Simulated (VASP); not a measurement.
# Be3ZnTe3Se (an interface model) in VASP: further runs

Be3ZnTe3Se (an interface model) is run at these levels: PBEsol; tasks: single point.

All numbers are computed with VASP 6.6.1; they aren't measurements. Logs are shortened: lines on timing, memory, paths and dates and some standing lists are left out, and cuts for length are marked.

### 1 The cell of the first run

The cell holds layers of an interface, 8 atoms: a = 3.983 Å, b = 3.983 Å, c = 11.192 Å, α = 90.00°, β = 90.00°, γ = 90.00°.

### 2 Single point, PBEsol

File INCAR:

```
SYSTEM = Be3ZnTe3Se
ALGO = Normal ; EDIFF = 1E-7
ENCUT = 520 ; GGA = PS
ISIF = 2 ; ISMEAR = -1
LASPH = .TRUE. ; LCHARG = .FALSE.
LREAL = .FALSE. ; LWAVE = .FALSE.
NBANDS = 31 ; NELM = 80
PREC = Accurate ; SIGMA = 0.05
```

File KPOINTS:

```
k-points
0
G
  4 4 1
  0 0 0
```

File POSCAR:

```
Be3ZnTe3Se
1.0
    2.8166860000      2.8166860000      0.0000000000
   -2.8166860000      2.8166860000      0.0000000000
    0.0000000000      0.0000000000     11.1915360000
Zn Be Se Te
1 3 1 3
Direct
    0.9876180000      0.9817510000      0.9976190000
    0.9886970000      0.9700420000      0.5077210000
    0.4711580000      0.4922040000      0.2501950000
    0.4798430000      0.5008570000      0.7576540000
    0.5208110000      0.0199850000      0.1466030000
    0.5343760000      0.9956110000      0.6253030000
    0.9843180000      0.5080650000      0.3684960000
    0.0336610000      0.4889570000      0.8764690000
```

Potentials or basis: VASP PAW PBE potentials, release 64 (Zn, Be, Se, Te).

Command:

```bash
cat potpaw_PBE.64/Zn/POTCAR potpaw_PBE.64/Be/POTCAR potpaw_PBE.64/Se/POTCAR potpaw_PBE.64/Te/POTCAR > POTCAR
mpirun -np 1 vasp_std > vasp.out
```

OUTCAR:

```text
SYSTEM = Be3ZnTe3Se
   EDIFF = 1E-7
   ENCUT = 520
   GGA = PS
   ISIF = 2
   ISMEAR = -1
   LASPH = .TRUE.
   LREAL = .FALSE.
   NELM = 80
   PREC = Accurate

 ion  position               nearest neighbor table
   1  0.988  0.982  0.998-   8 2.39   8 2.44   5 2.50   5 2.70
   2  0.989  0.970  0.508-   6 2.24   7 2.41   6 2.54   7 2.65
   3  0.471  0.492  0.250-   5 2.22   7 2.35   5 2.41   7 2.44
   4  0.480  0.501  0.758-   8 2.22   6 2.47   6 2.51   8 2.58
   5  0.521  0.020  0.147-   3 2.22   3 2.41   1 2.50   1 2.70
   6  0.534  0.996  0.625-   2 2.24   4 2.47   4 2.51   2 2.54
   7  0.984  0.508  0.368-   3 2.35   2 2.41   3 2.44   2 2.65
   8  0.034  0.489  0.876-   4 2.22   1 2.39   1 2.44   4 2.58

  LATTYP: Found a simple tetragonal cell.
 ALAT       =     3.9833955421
 C/A-ratio  =     2.8095467502

  Lattice vectors:

 A1 = (   2.8166860000,   2.8166860000,   0.0000000000)
 A2 = (  -2.8166860000,   2.8166860000,   0.0000000000)
 A3 = (   0.0000000000,   0.0000000000,  11.1915360000)

Analysis of symmetry for initial positions (statically):
=====================================================================
 Subroutine PRICEL returns:
 Original cell was already a primitive cell.

 Routine SETGRP: Setting up the symmetry group for a
 simple tetragonal supercell.

 Subroutine GETGRP returns: Found  1 space group operations
 (whereof  1 operations were pure point group operations)
 out of a pool of 16 trial point group operations.

The static configuration has the point symmetry C_1 .

Analysis of symmetry for dynamics (positions and initial velocities):
=====================================================================
 Subroutine PRICEL returns:
 Original cell was already a primitive cell.

 Routine SETGRP: Setting up the symmetry group for a
 simple tetragonal supercell.

 Subroutine GETGRP returns: Found  1 space group operations
 (whereof  1 operations were pure point group operations)
 out of a pool of 16 trial point group operations.

The dynamic configuration has the point symmetry C_1 .

 Subroutine INISYM returns: Found  1 space group operations
 (whereof  1 operations are pure point group operations),
 and found     1 'primitive' translations

----------------------------------------------------------------------------------------

                                     Primitive cell

  volume of cell :     177.5810

  direct lattice vectors                    reciprocal lattice vectors
     2.816686000  2.816686000  0.000000000     0.177513574  0.177513574  0.000000000
    -2.816686000  2.816686000  0.000000000    -0.177513574  0.177513574  0.000000000
     0.000000000  0.000000000 11.191536000     0.000000000  0.000000000  0.089353240

  length of vectors
     3.983395542  3.983395542 11.191536000     0.251042105  0.251042105  0.089353240

  position of ions in fractional coordinates (direct lattice)
     0.987618000  0.981751000  0.997619000
     0.988697000  0.970042000  0.507721000
     0.471158000  0.492204000  0.250195000
     0.479843000  0.500857000  0.757654000
     0.520811000  0.019985000  0.146603000
     0.534376000  0.995611000  0.625303000
     0.984318000  0.508065000  0.368496000
     0.033661000  0.488957000  0.876469000

  ion indices of the primitive-cell ions
   primitive index   ion index
                 1           1
                 2           2
                 3           3
                 4           4
                 5           5
                 6           6
                 7           7
                 8           8

----------------------------------------------------------------------------------------

 KPOINTS: k-points

Automatic generation of k-mesh.
 Grid dimensions read from file:
 generate k-points for:    4    4    1

 Generating k-lattice:

  Cartesian coordinates                     Fractional coordinates (reciprocal lattice)
     0.044378394  0.044378394  0.000000000     0.250000000  0.000000000  0.000000000
    -0.044378394  0.044378394  0.000000000     0.000000000  0.250000000  0.000000000
     0.000000000  0.000000000  0.089353240     0.000000000  0.000000000  1.000000000

  Length of vectors
     0.062760526  0.062760526  0.089353240

  Shift w.r.t. Gamma in fractional coordinates (k-lattice)
     0.000000000  0.000000000  0.000000000

 Subroutine IBZKPT returns following result:
 ===========================================

 Found     10 irreducible k-points:

 Following reciprocal coordinates:
            Coordinates               Weight
  0.000000  0.000000  0.000000      1.000000
  0.250000  0.000000  0.000000      2.000000
  0.000000  0.250000  0.000000      2.000000
  0.500000  0.000000  0.000000      1.000000
  0.000000  0.500000  0.000000      1.000000
  0.250000  0.250000  0.000000      2.000000
 -0.250000  0.250000  0.000000      2.000000
  0.500000  0.250000  0.000000      2.000000
 -0.250000  0.500000  0.000000      2.000000
  0.500000  0.500000  0.000000      1.000000
   k-points           NKPTS =     10   k-points in BZ     NKDIM =     10   number of bands    NBANDS=     31
   number of dos      NEDOS =    301   number of ions     NIONS =      8
   total plane-waves  NPLWV =  75600
   dimension x,y,z NGX =    30 NGY =   30 NGZ =   84
   dimension x,y,z NGXF=    60 NGYF=   60 NGZF=  168
   ions per type =               1   3   1   3
   NGX,Y,Z   is equivalent  to a cutoff of  12.52, 12.52, 12.48 a.u.
   NGXF,Y,Z  is equivalent  to a cutoff of  25.04, 25.04, 24.96 a.u.
 SYSTEM =  Be3ZnTe3Se
   PREC   = accura    normal or accurate (medium, high low for compatibility)
   ISTART =      0    job   : 0-new  1-cont  2-samecut
   ICHARG =      2    charge: 1-file 2-atom 10-const
   ISPIN  =      1    spin polarized calculation?
   LNONCOLLINEAR =      F non collinear calculations
   LSORBIT =      F    spin-orbit coupling
   LASPH  =      T    aspherical Exc in radial PAW
   ENCUT  =  520.0 eV  38.22 Ry    6.18 a.u.   7.41  7.41 20.81*2*pi/ulx,y,z
   NELM   =     80;   NELMIN=  2; NELMDL= -5     # of ELM steps
   EDIFF  = 0.1E-06   stopping-criterion for ELM
   LREAL  =      F    real-space projection
   EDIFFG = 0.1E-05   stopping-criterion for IOM
   NSW    =      0    number of steps for IOM
   IBRION =     -1    ionic relax: 0-MD 1-quasi-New 2-CG
   NFREE  =      0    steps in history (QN), initial steepest desc. (CG)
   ISIF   =      2    stress and relaxation
   ISYM   =      2    0-nonsym 1-usesym 2-fastsym
   POTIM  = 0.5000    time-step for ionic-motion
   TEBEG  =    0.0;   TEEND  =   0.0 temperature during run
   PSTRESS=    0.0 pullay stress
   NELECT =      42.0000    total number of electrons
   NUPDOWN=      -1.0000    fix difference up-down
   EMIN   =  10.00;   EMAX   =-10.00  energy-range for DOS
   EFERMI =   0.00;   METHOD = LEGACY
   ISMEAR =    -1;   SIGMA  =   0.05  broadening in eV -4-tet -1-fermi 0-gaus
   EFERMI_NEDOS =   21; number of points for ismear=-14 and -15
   IALGO  =     38    algorithm
   IMIX   =      4    mixing-type and parameters
     AMIX     =   0.40;   BMIX     =  1.00
     AMIX_MAG =   1.60;   BMIX_MAG =  1.00
  volume/ion in A,a.u.               =      22.20       149.80
  Fermi-wavevector in a.u.,A,eV,Ry     =   1.012416  1.913189 13.945788  1.024987
  Thomas-Fermi vector in A             =   2.145524
   LORBIT       =      0    0 simple, 1 ext, 2 COOP (PROOUT), +10 PAW based schemes
   GGA     = PS    functional components
   LHFCALC =     F    Hartree Fock is set to
   AEXX    =    0.0000 exact exchange contribution
   IVDW    =     0    specifies the selected vdW correction
   LEPSILON=     F    determine dielectric tensor
   LRPA    =     F    only Hartree local field effects (RPA)
 non-spin polarized calculation
  energy-cutoff  :      520.00
  volume of cell :      177.58
 maximum number of plane-waves:      4825
 NGX is ok and might be reduce to    30
   NGX = 15   NGY = 15   NGZ = 41

 number of electron      41.9999998 magnetization

 Free energy of the ion-electron system (eV)
  ---------------------------------------------------
  ext. energy  EPLUGINS =         0.00000000
  ---------------------------------------------------
  free energy    TOTEN  =       -30.39952271 eV

  energy without entropy =      -30.39952246  energy(sigma->0) =      -30.39952258

 E-fermi :   5.2268     XC(G=0):  -9.3248

 val. band max:        4.5496275894   @ k =   0.0000   0.0000   0.0000
 cond. band min:       5.9025989978   @ k =   0.5000   0.5000   0.0000
 fundamental gap:      1.3529714084
 Fermi energy:         5.2267709656

 k-point     1 :       0.0000    0.0000    0.0000
  band No.  band energies     occupation
      1      -8.7099      2.00000
      2      -8.0437      2.00000
      3      -7.4096      2.00000
      4      -6.4373      2.00000
      5      -3.0335      2.00000
      6      -2.9457      2.00000
[... 23 lines left out ...]
     30       8.6301      0.00000
     31       9.0777      0.00000

 k-point     2 :       0.2500    0.0000    0.0000
  band No.  band energies     occupation
      1      -8.4561      2.00000
      2      -7.8255      2.00000
      3      -7.1525      2.00000
      4      -6.3788      2.00000
      5      -3.0250      2.00000
      6      -2.9512      2.00000
[... 23 lines left out ...]
     30       9.5783      0.00000
     31       9.8599      0.00000

 k-point     3 :       0.0000    0.2500    0.0000
  band No.  band energies     occupation
      1      -8.4536      2.00000
      2      -7.7958      2.00000
      3      -7.1468      2.00000
      4      -6.3918      2.00000
      5      -3.0030      2.00000
      6      -2.8389      2.00000
[... 227 lines left out ...]
     30      10.5911      0.00000
     31      10.7439      0.00000

 k-point    10 :       0.5000    0.5000    0.0000
  band No.  band energies     occupation
      1      -7.8649      2.00000
      2      -6.9806      2.00000
      3      -6.2865      2.00000
      4      -5.8923      2.00000
      5      -2.8690      2.00000
      6      -2.8248      2.00000
[... 23 lines left out ...]
     30      10.1996      0.00000
     31      10.2549      0.00000

------------------------ aborting loop because EDIFF is reached ----------------------------------------

  FORCE on cell =-STRESS in cart. coord.  units (eV):
  Direction    XX          YY          ZZ          XY          YZ          ZX
  --------------------------------------------------------------------------------------
  -------------------------------------------------------------------------------------
  Total        2.3706825      2.1632641      1.3748535     -0.3227775     -1.6696158     -2.9804518
  in kB       21.3888490     19.5174723     12.4042484     -2.9121736    -15.0636621    -26.8903297
  external PRESSURE =      17.7701899 kB  Pullay stress =       0.0000000 kB

 VOLUME and BASIS-vectors are now :
 -----------------------------------------------------------------------------
  energy-cutoff  :      520.00
  volume of cell :      177.58
      direct lattice vectors                 reciprocal lattice vectors
     2.816686000  2.816686000  0.000000000     0.177513574  0.177513574  0.000000000
    -2.816686000  2.816686000  0.000000000    -0.177513574  0.177513574  0.000000000
     0.000000000  0.000000000 11.191536000     0.000000000  0.000000000  0.089353240

 POSITION                                       TOTAL-FORCE (eV/Angst)
 -----------------------------------------------------------------------------------
      0.01653      5.54709     11.16489        -0.227691      0.464760      2.395353
      0.05255      5.51715      5.68218         0.599195      1.323540     -1.147699
     -0.05928      2.71349      2.80007         0.072711      0.734383     -0.379486
     -0.05919      2.76232      8.47931         1.266292      1.190538     -1.179348
      1.41067      1.52325      1.64071         0.086903     -0.800535     -0.745034
     -1.29915      4.30949      6.99810        -1.231620     -1.153698      0.978096
      1.34146      4.20357      4.12404         0.244893     -0.540930      0.950405
     -1.28243      1.47205      9.80903        -0.810683     -1.218059     -0.872286
 -----------------------------------------------------------------------------------
    total drift:                               -0.001615     -0.000801      0.001371

  FREE ENERGIE OF THE ION-ELECTRON SYSTEM (eV)
  ---------------------------------------------------
  free  energy   TOTEN  =       -30.3995227079 eV

  energy  without entropy=      -30.3995224594  energy(sigma->0) =      -30.39952258
```

Run time: 2.2 min. Hardware: 1 thread of Intel Xeon 8259CL, shared host; peak memory 0.29 GiB.

Results:

| Item | Value |
| --- | --- |
| Free energy | -30.3995 eV |
| Pressure | 1.8 GPa |
| Largest force | 2.451 eV/Å |
| Band gap on the k mesh | 1.35 eV, indirect (least direct gap 1.59 eV) |

Forces in eV/Å, atoms in the order of the input:
```
Zn  -0.228  0.465  2.395
Be   0.599  1.324 -1.148
Be   0.073  0.734 -0.379
Be   1.266  1.191 -1.179
Se   0.087 -0.801 -0.745
Te  -1.232 -1.154  0.978
Te   0.245 -0.541  0.950
Te  -0.811 -1.218 -0.872
```

Caveat: the k points lie up to 0.56 Å⁻¹ apart; the PAW data sets were made with another functional, which shifts forces and pressure a little; spin-orbit coupling is left out, which moves the levels of the heavy elements.

### 3 Single point, PBEsol

File INCAR:

```
PREC = Accurate
ENCUT = 520
EDIFF = 1E-6
ISMEAR = -1
SIGMA = 0.05
LREAL = False
LASPH = True
NELM = 60
ALGO = Normal
ISIF = 2
LWAVE = False
LCHARG = False
GGA = PS
NBANDS = 31
```

File KPOINTS:

```
Automatic mesh
0
Gamma
  4 4 1
```

POSCAR is that of step 2.

Potentials or basis: VASP PAW PBE potentials, release 64 (Zn, Be, Se, Te).

Command:

```bash
cat potpaw_PBE.64/Zn/POTCAR potpaw_PBE.64/Be/POTCAR potpaw_PBE.64/Se/POTCAR potpaw_PBE.64/Te/POTCAR > POTCAR
mpirun -np 1 vasp_std > vasp.out
```

Wall time 2.1 min (1 thread of Intel Xeon 8259CL, shared host); peak memory 0.29 GiB.

Results (log left out):

```
Free energy            : -30.3995 eV
Pressure               : 1.8 GPa
Largest force          : 2.451 eV/Å
Band gap on the k mesh : 1.35 eV, indirect (least direct gap 1.59 eV)
```

Forces in eV/Å, atoms in the order of the input:
```
Zn  -0.228  0.465  2.395
Be   0.599  1.324 -1.148
Be   0.073  0.734 -0.379
Be   1.266  1.191 -1.179
Se   0.087 -0.801 -0.745
Te  -1.232 -1.154  0.978
Te   0.245 -0.541  0.950
Te  -0.811 -1.218 -0.872
```

Stress tensor (GPa, compression positive):
```
 2.15 -0.29 -2.69
-0.29  1.96 -1.51
-2.69 -1.51  1.25
```

Levels at points of the mesh, in eV from the valence-band top:
| k point | band 17 | band 18 | band 19 | band 20 | band 21 | band 22 | band 23 | band 24 | band 25 | band 26 |
| --- | --- | --- | --- | --- | --- | --- | --- | --- | --- | --- |
| (0.00, 0.00, 0.00) | -1.77 | -1.59 | -0.70 | -0.17 | 0.00 | 1.59 | 2.07 | 2.32 | 2.56 | 2.83 |
| (0.50, 0.00, 0.00) | -1.55 | -1.44 | -1.25 | -1.11 | -0.70 | 2.34 | 2.59 | 3.32 | 3.56 | 3.97 |
| (0.00, 0.50, 0.00) | -1.76 | -1.43 | -1.36 | -1.06 | -0.94 | 2.01 | 2.67 | 3.18 | 3.27 | 4.03 |
| (0.50, 0.50, 0.00) | -3.39 | -2.95 | -2.85 | -2.73 | -2.49 | 1.35 | 1.82 | 2.09 | 2.74 | 4.63 |

Caveat: the k points lie up to 0.56 Å⁻¹ apart; the PAW data sets were made with another functional, which shifts forces and pressure a little; spin-orbit coupling is left out, which moves the levels of the heavy elements.
